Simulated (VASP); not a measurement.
```yaml
crystal:
  lattice:
    - [1.64730, -2.85321, 0.00000]
    - [1.64730, 2.85321, 0.00000]
    - [0.00000, 0.00000, 5.25300]
  atoms:
    - { symbol: Zr, position: [0.33333, 0.66667, 0.25000] }
    - { symbol: Zr, position: [0.66667, 0.33333, 0.75000] }
```

The base run (VASP): PBE GGA, plane waves, VASP's PBE PAW potentials (set 64). Settings: 400 eV cut-off, 12×12×6 Γ-centred mesh, first-order Methfessel-Paxton smearing of 0.10 eV, potentials Zr_sv.

One setting is varied; ΔE counts from the base run. The base run took about 10 core-seconds. The timings are rough (shared machines, no repeats); factors under 2 mean little.

Pressures at a finite cut-off, here 400 eV, hold a Pulay part, which wasn't tested here.

| setting | cost over the base run | electronic steps | ΔE (meV/atom) | pressure (GPa) |
|---|---|---|---|---|
| KPOINTS 2×2×1 Monkhorst-Pack mesh | about 1/6 | 12 | -54.3 | -3.58 |
| KPOINTS 7×7×4 Monkhorst-Pack mesh | about 1/3 | 12 | 13.8 | -4.42 |
| KPOINTS 9×9×4 Monkhorst-Pack mesh | about 1/2 | 12 | -0.8 | -4.94 |
| base run | reference | 12 | 0.0 | -4.75 |
| KPOINTS 14×14×7 Monkhorst-Pack mesh | about 3 times | 12 | 0.4 | -4.79 |

Left out are runs that failed, have no time on record or changed the cell.

The compound is Zr in the hcp structure. The cell was not relaxed at this level.
